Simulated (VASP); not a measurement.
# 1T-PbI2 monolayer and its bilayer, part 4 of 8

What are the lattice, gap and band positions of 1T-PbI2 monolayer, and what does a second sheet change?

VASP 6.6.1, plane waves and PAW; the level of theory is named at each step.

So far, gap on the k-mesh (eV): step 2 (relaxing the monolayer) 2.94.

### Step 5. The slab in a field, field -0.1

Level of this step: r2SCAN with rVV10; plane waves and PAW (Pb, I) (VASP).

A field across the slab, with the atoms held, gives the electronic response: the dipole changes linearly with the field, and the energy has a linear term from the slab's own dipole and a quadratic one from its polarisability.

Input file INCAR:

```
SYSTEM = PbI2
PREC = Normal
ENCUT = 350
EDIFF = 1E-06
NELM = 120
ISMEAR = 0
SIGMA = 0.03
LREAL = .FALSE.
ALGO = Normal
METAGGA = R2SCAN
LUSE_VDW = .TRUE.
IVDW_NL = 2
BPARAM = 11.95
CPARAM = 0.0093
LASPH = .TRUE.
NBANDS = 15
LORBIT = 11
LWAVE = .FALSE.
LCHARG = .FALSE.
KPAR = 4
IDIPOL = 3
LDIPOL = .TRUE.
DIPOL = 0.5 0.5 0.5
EFIELD = -0.1
```

Input file POSCAR:

```
PbI2
1.0
    4.5559519000      0.0000000000      0.0000000000
   -2.2779759500      3.9455700838      0.0000000000
    0.0000000000      0.0000000000     22.0000000000
Pb I
1 2
Direct
    0.0000000000      0.0000000000      0.5000000000
    0.3333333333      0.6666666667      0.4143134341
    0.6666666667      0.3333333333      0.5856865659
```

Input file KPOINTS:

```
Automatic mesh
0
Gamma
9 9 1
0 0 0
```

PAW data sets: Pb and I (PBE family, release 64).

On the command line:

```bash
$ mpirun -np 4 vasp_std
```

The log of the run:

```text
[... set-up lines as in an earlier step ...]
 entering main loop
       N       E                     dE             d eps       ncg     rms          rms(c)
Total rVV10 correction in eV:      0.9174994    31.9079078
Total rVV10 correction in eV:      0.9174994    31.9079078
Total rVV10 correction in eV:      0.9174994    31.9079078
Total rVV10 correction in eV:      0.9174994    31.9079078
DAV:   1     0.103984275709E+02    0.10398E+02   -0.41946E+03   360   0.588E+02
DAV:   2    -0.941148273786E+02   -0.10451E+03   -0.97567E+02   523   0.121E+02
DAV:   3    -0.108944123622E+03   -0.14829E+02   -0.14724E+02   465   0.544E+01
DAV:   4    -0.109364615409E+03   -0.42049E+00   -0.42016E+00   454   0.118E+01
DAV:   5    -0.109376650396E+03   -0.12035E-01   -0.12035E-01   565   0.217E+00    0.813E+00
Total rVV10 correction in eV:      0.9250692    31.9088329
Total rVV10 correction in eV:      0.9250692    31.9088329
Total rVV10 correction in eV:      0.9250692    31.9088329
Total rVV10 correction in eV:      0.9250692    31.9088329
DAV:   6    -0.106715291677E+03    0.26614E+01   -0.80906E-01   500   0.552E+00    0.658E+00
Total rVV10 correction in eV:      0.9396635    31.9097983
Total rVV10 correction in eV:      0.9396635    31.9097983
Total rVV10 correction in eV:      0.9396635    31.9097983
Total rVV10 correction in eV:      0.9396635    31.9097983
DAV:   7    -0.106794783854E+03   -0.79492E-01   -0.53077E-01   500   0.390E+00    0.111E+00
Total rVV10 correction in eV:      0.9347151    31.9088338
Total rVV10 correction in eV:      0.9347151    31.9088338
Total rVV10 correction in eV:      0.9347151    31.9088338
Total rVV10 correction in eV:      0.9347151    31.9088338
DAV:   8    -0.106758638156E+03    0.36146E-01   -0.10745E-01   416   0.218E+00    0.166E+00
Total rVV10 correction in eV:      0.9336793    31.9088934
Total rVV10 correction in eV:      0.9336793    31.9088934
Total rVV10 correction in eV:      0.9336793    31.9088934
Total rVV10 correction in eV:      0.9336793    31.9088934
DAV:   9    -0.106759292104E+03   -0.65395E-03   -0.14293E-02   479   0.666E-01    0.223E+00
Total rVV10 correction in eV:      0.9365403    31.9086768
Total rVV10 correction in eV:      0.9365403    31.9086768
Total rVV10 correction in eV:      0.9365403    31.9086768
Total rVV10 correction in eV:      0.9365403    31.9086768
DAV:  10    -0.106760850316E+03   -0.15582E-02   -0.13135E-02   402   0.752E-01    0.179E+00
Total rVV10 correction in eV:      0.9356213    31.9086437
Total rVV10 correction in eV:      0.9356213    31.9086437
Total rVV10 correction in eV:      0.9356213    31.9086437
Total rVV10 correction in eV:      0.9356213    31.9086437
DAV:  11    -0.106760445327E+03    0.40499E-03   -0.19499E-03   388   0.362E-01    0.676E-01
Total rVV10 correction in eV:      0.9356927    31.9086124
Total rVV10 correction in eV:      0.9356927    31.9086124
Total rVV10 correction in eV:      0.9356927    31.9086124
Total rVV10 correction in eV:      0.9356927    31.9086124
DAV:  12    -0.106760479215E+03   -0.33888E-04   -0.24399E-04   459   0.928E-02    0.657E-01
Total rVV10 correction in eV:      0.9356849    31.9085613
Total rVV10 correction in eV:      0.9356849    31.9085613
Total rVV10 correction in eV:      0.9356849    31.9085613
Total rVV10 correction in eV:      0.9356849    31.9085613
DAV:  13    -0.106760513154E+03   -0.33939E-04   -0.24039E-05   388   0.375E-02    0.520E-01
Total rVV10 correction in eV:      0.9358564    31.9083333
Total rVV10 correction in eV:      0.9358564    31.9083333
Total rVV10 correction in eV:      0.9358564    31.9083333
Total rVV10 correction in eV:      0.9358564    31.9083333
DAV:  14    -0.106760684843E+03   -0.17169E-03   -0.26416E-04   395   0.110E-01    0.203E-01
Total rVV10 correction in eV:      0.9358803    31.9082570
Total rVV10 correction in eV:      0.9358803    31.9082570
Total rVV10 correction in eV:      0.9358803    31.9082570
Total rVV10 correction in eV:      0.9358803    31.9082570
DAV:  15    -0.106760745883E+03   -0.61040E-04   -0.10464E-04   465   0.555E-02    0.861E-02
Total rVV10 correction in eV:      0.9358766    31.9082429
Total rVV10 correction in eV:      0.9358766    31.9082429
Total rVV10 correction in eV:      0.9358766    31.9082429
Total rVV10 correction in eV:      0.9358766    31.9082429
DAV:  16    -0.106760764157E+03   -0.18274E-04   -0.54906E-06   396   0.203E-02    0.746E-02
Total rVV10 correction in eV:      0.9358813    31.9082143
Total rVV10 correction in eV:      0.9358813    31.9082143
Total rVV10 correction in eV:      0.9358813    31.9082143
Total rVV10 correction in eV:      0.9358813    31.9082143
DAV:  17    -0.106760788957E+03   -0.24800E-04   -0.37968E-06   416   0.160E-02    0.592E-02
Total rVV10 correction in eV:      0.9359304    31.9080270
Total rVV10 correction in eV:      0.9359304    31.9080270
Total rVV10 correction in eV:      0.9359304    31.9080270
Total rVV10 correction in eV:      0.9359304    31.9080270
DAV:  18    -0.106760939090E+03   -0.15013E-03   -0.68784E-05   409   0.533E-02    0.346E-02
Total rVV10 correction in eV:      0.9359329    31.9080109
Total rVV10 correction in eV:      0.9359329    31.9080109
Total rVV10 correction in eV:      0.9359329    31.9080109
Total rVV10 correction in eV:      0.9359329    31.9080109
DAV:  19    -0.106760948046E+03   -0.89563E-05   -0.60767E-06   451   0.181E-02    0.387E-02
Total rVV10 correction in eV:      0.9359451    31.9079806
Total rVV10 correction in eV:      0.9359451    31.9079806
Total rVV10 correction in eV:      0.9359451    31.9079806
Total rVV10 correction in eV:      0.9359451    31.9079806
DAV:  20    -0.106760966648E+03   -0.18602E-04   -0.25569E-06   416   0.118E-02    0.285E-02
Total rVV10 correction in eV:      0.9359544    31.9079607
Total rVV10 correction in eV:      0.9359544    31.9079607
Total rVV10 correction in eV:      0.9359544    31.9079607
Total rVV10 correction in eV:      0.9359544    31.9079607
DAV:  21    -0.106760978632E+03   -0.11984E-04   -0.14601E-06   400   0.877E-03    0.144E-02
Total rVV10 correction in eV:      0.9359600    31.9079403
Total rVV10 correction in eV:      0.9359600    31.9079403
Total rVV10 correction in eV:      0.9359600    31.9079403
Total rVV10 correction in eV:      0.9359600    31.9079403
DAV:  22    -0.106760997227E+03   -0.18595E-04   -0.19725E-06   430   0.970E-03    0.571E-03
Total rVV10 correction in eV:      0.9359639    31.9079220
Total rVV10 correction in eV:      0.9359639    31.9079220
Total rVV10 correction in eV:      0.9359639    31.9079220
Total rVV10 correction in eV:      0.9359639    31.9079220
DAV:  23    -0.106761017149E+03   -0.19922E-04   -0.14975E-06   431   0.769E-03    0.587E-03
Total rVV10 correction in eV:      0.9359614    31.9079195
Total rVV10 correction in eV:      0.9359614    31.9079195
Total rVV10 correction in eV:      0.9359614    31.9079195
Total rVV10 correction in eV:      0.9359614    31.9079195
DAV:  24    -0.106761028251E+03   -0.11102E-04   -0.90845E-07   393   0.549E-03    0.999E-03
Total rVV10 correction in eV:      0.9359596    31.9079170
Total rVV10 correction in eV:      0.9359596    31.9079170
Total rVV10 correction in eV:      0.9359596    31.9079170
Total rVV10 correction in eV:      0.9359596    31.9079170
DAV:  25    -0.106761029619E+03   -0.13681E-05   -0.67591E-08   390   0.210E-03    0.737E-03
Total rVV10 correction in eV:      0.9359581    31.9079113
Total rVV10 correction in eV:      0.9359581    31.9079113
Total rVV10 correction in eV:      0.9359581    31.9079113
Total rVV10 correction in eV:      0.9359581    31.9079113
DAV:  26    -0.106761031656E+03   -0.20367E-05   -0.62287E-08   362   0.227E-03    0.540E-03
Total rVV10 correction in eV:      0.9359548    31.9079056
Total rVV10 correction in eV:      0.9359548    31.9079056
Total rVV10 correction in eV:      0.9359548    31.9079056
Total rVV10 correction in eV:      0.9359548    31.9079056
DAV:  27    -0.106761034005E+03   -0.23491E-05   -0.13177E-07   383   0.311E-03    0.200E-03
Total rVV10 correction in eV:      0.9359533    31.9079044
Total rVV10 correction in eV:      0.9359533    31.9079044
Total rVV10 correction in eV:      0.9359533    31.9079044
Total rVV10 correction in eV:      0.9359533    31.9079044
DAV:  28    -0.106761034699E+03   -0.69348E-06   -0.74105E-08   383   0.233E-03
Total rVV10 correction in eV:      0.9359558    31.9079037
Total rVV10 correction in eV:      0.9359558    31.9079037
Total rVV10 correction in eV:      0.9359558    31.9079037
Total rVV10 correction in eV:      0.9359558    31.9079037
Total rVV10 correction in eV:      0.9359532    31.9079043
Total rVV10 correction in eV:      0.9359532    31.9079043
Total rVV10 correction in eV:      0.9359532    31.9079043
Total rVV10 correction in eV:      0.9359532    31.9079043
   1 F= -.10676103E+03 E0= -.10676103E+03  d E =-.293369E-21
```

Wall time 6.9 min (4 MPI ranks of Intel Xeon Platinum 8259CL at 2.50GHz (Skylake/Cascade Lake), shared host); peak memory 2 GiB; 25 min of CPU time.

From OUTCAR (step 5):

```text
   NELECT =      18.0000    total number of electrons

 dipolmoment           0.000000      0.000000     -0.055695 electrons x Angstroem

 E-fermi :  -3.8076

 k-point     1 :       0.0000    0.0000    0.0000
  band No.  band energies     occupation
    ...
      5      -4.8503      2.00000
      6      -4.8503      2.00000
      7      -4.6155      2.00000
      8      -4.6155      2.00000
      9      -4.3746      2.00000
     10      -1.0600      0.00000
     11      -0.1968      0.00000
     12      -0.1968      0.00000
     13       2.1461      0.00000
     14       2.7072      0.00000
    ...

  Total       -0.0347520     -0.0347520     -0.0545717      0.0000000      0.0000000      0.0000000
  in kB       -0.1407924     -0.1407924     -0.2210886      0.0000000      0.0000000      0.0000000
  external PRESSURE =      -0.1675578 kB  Pullay stress =       0.0000000 kB

 POSITION                                       TOTAL-FORCE (eV/Angst)
 -----------------------------------------------------------------------------------
      0.00000      0.00000     11.00000        -0.000000      0.000000      0.042602
     -0.00000      2.63038      9.11490        -0.000000     -0.000000     -0.013969
      2.27798      1.31519     12.88510         0.000000      0.000000     -0.028633
 -----------------------------------------------------------------------------------
    total drift:                               -0.000001      0.000002      0.000104

  FREE ENERGIE OF THE ION-ELECTRON SYSTEM (eV)
  ---------------------------------------------------
  free  energy   TOTEN  =      -106.7610346985 eV

  energy  without entropy=     -106.7610346985  energy(sigma->0) =     -106.76103470

 vacuum level on the upper side and lower side of the slab         3.414         1.852

[... 8 parts as in an earlier step ...]

[... 9 further parts left out ...]
```

Numbers from this step:

```yaml
electronic_cycles: 28
free_energy_toten: -106.7610 eV
fermi_energy: -3.808 eV
dipole_moment: 0, 0, -0.05570 e·Å
```

VASP counts the dipole in electrons times Å, so a positive number points the physical dipole along −c. A positive EFIELD is likewise a physical field along −c.

Energy at zero smearing: -106.76103 eV.

### Step 6. The slab in a field, field 0.1

INCAR, as its differences from that of step 5:

```diff
@@ -23,2 +23,2 @@
 DIPOL = 0.5 0.5 0.5
-EFIELD = -0.1
+EFIELD = 0.1
```

POSCAR is that of step 5.

KPOINTS is that of step 5.

On the command line:

```bash
$ mpirun -np 4 vasp_std
```

The log of the run:

```text
[... set-up lines as in an earlier step ...]
 entering main loop
       N       E                     dE             d eps       ncg     rms          rms(c)
Total rVV10 correction in eV:      0.9174994    31.9079078
Total rVV10 correction in eV:      0.9174994    31.9079078
Total rVV10 correction in eV:      0.9174994    31.9079078
Total rVV10 correction in eV:      0.9174994    31.9079078
DAV:   1     0.103943020539E+02    0.10394E+02   -0.41971E+03   360   0.588E+02
DAV:   2    -0.939439655870E+02   -0.10434E+03   -0.97231E+02   508   0.121E+02
DAV:   3    -0.108923195372E+03   -0.14979E+02   -0.14881E+02   451   0.544E+01
DAV:   4    -0.109365187170E+03   -0.44199E+00   -0.44152E+00   446   0.120E+01
DAV:   5    -0.109376545820E+03   -0.11359E-01   -0.11358E-01   564   0.216E+00    0.813E+00
Total rVV10 correction in eV:      0.9250705    31.9088320
Total rVV10 correction in eV:      0.9250705    31.9088320
Total rVV10 correction in eV:      0.9250705    31.9088320
Total rVV10 correction in eV:      0.9250705    31.9088320
[...]
Total rVV10 correction in eV:      0.9359581    31.9079114
DAV:  26    -0.106761031572E+03   -0.21661E-05   -0.61502E-08   362   0.217E-03    0.541E-03
Total rVV10 correction in eV:      0.9359548    31.9079057
Total rVV10 correction in eV:      0.9359548    31.9079057
Total rVV10 correction in eV:      0.9359548    31.9079057
Total rVV10 correction in eV:      0.9359548    31.9079057
DAV:  27    -0.106761033871E+03   -0.22992E-05   -0.13895E-07   383   0.315E-03    0.206E-03
Total rVV10 correction in eV:      0.9359534    31.9079043
Total rVV10 correction in eV:      0.9359534    31.9079043
Total rVV10 correction in eV:      0.9359534    31.9079043
Total rVV10 correction in eV:      0.9359534    31.9079043
DAV:  28    -0.106761034677E+03   -0.80545E-06   -0.81940E-08   383   0.243E-03
Total rVV10 correction in eV:      0.9359559    31.9079037
Total rVV10 correction in eV:      0.9359559    31.9079037
Total rVV10 correction in eV:      0.9359559    31.9079037
Total rVV10 correction in eV:      0.9359559    31.9079037
Total rVV10 correction in eV:      0.9359532    31.9079043
Total rVV10 correction in eV:      0.9359532    31.9079043
Total rVV10 correction in eV:      0.9359532    31.9079043
Total rVV10 correction in eV:      0.9359532    31.9079043
   1 F= -.10676103E+03 E0= -.10676103E+03  d E =-.290579E-21
```

The job ended after 10 min (4 MPI ranks; peak memory 1.9 GiB).

From OUTCAR (step 6):

```text
  Total       -0.0347262     -0.0347262     -0.0545508      0.0000000      0.0000000      0.0000000
  in kB       -0.1406879     -0.1406879     -0.2210039      0.0000000      0.0000000      0.0000000
  external PRESSURE =      -0.1674599 kB  Pullay stress =       0.0000000 kB

 POSITION                                       TOTAL-FORCE (eV/Angst)
 -----------------------------------------------------------------------------------
      0.00000      0.00000     11.00000         0.000000      0.000000     -0.042595
     -0.00000      2.63038      9.11490        -0.000000     -0.000000      0.028636
      2.27798      1.31519     12.88510         0.000000     -0.000000      0.013958
 -----------------------------------------------------------------------------------
    total drift:                                0.000001     -0.000002     -0.000136

  FREE ENERGIE OF THE ION-ELECTRON SYSTEM (eV)
  ---------------------------------------------------
  free  energy   TOTEN  =      -106.7610346765 eV

  energy  without entropy=     -106.7610346765  energy(sigma->0) =     -106.76103468

[... 2 parts as in an earlier step ...]

[... 1 further part left out ...]
[key lines of the parts left out:]
E-fermi :  -3.8075
```

This step gave:

| Item | Value |
| --- | --- |
| dipole moment | 0, 0, 0.05569 e·Å |

Energy at zero smearing: -106.76103 eV.

(Continued in part 5 of 8.)

[Lines on the potential files, build, host, timing and source positions are cut from VASP's logs without a mark.]

[Logs are printed without paths, hosts, clocks, repeated set-up lines and the standing remarks that a program may print on its own settings, such as how far it seeks lower states.]

[Hosts, paths, dates, database ids (printed as entryN), source tags and the programs' standing remarks are cut or masked in the printed files.]

[Runs that stopped without an error message from VASP are left out.]

[In band tables of VASP the shares of atoms and orbitals are scaled to a sum of 1 inside the atoms' spheres.]
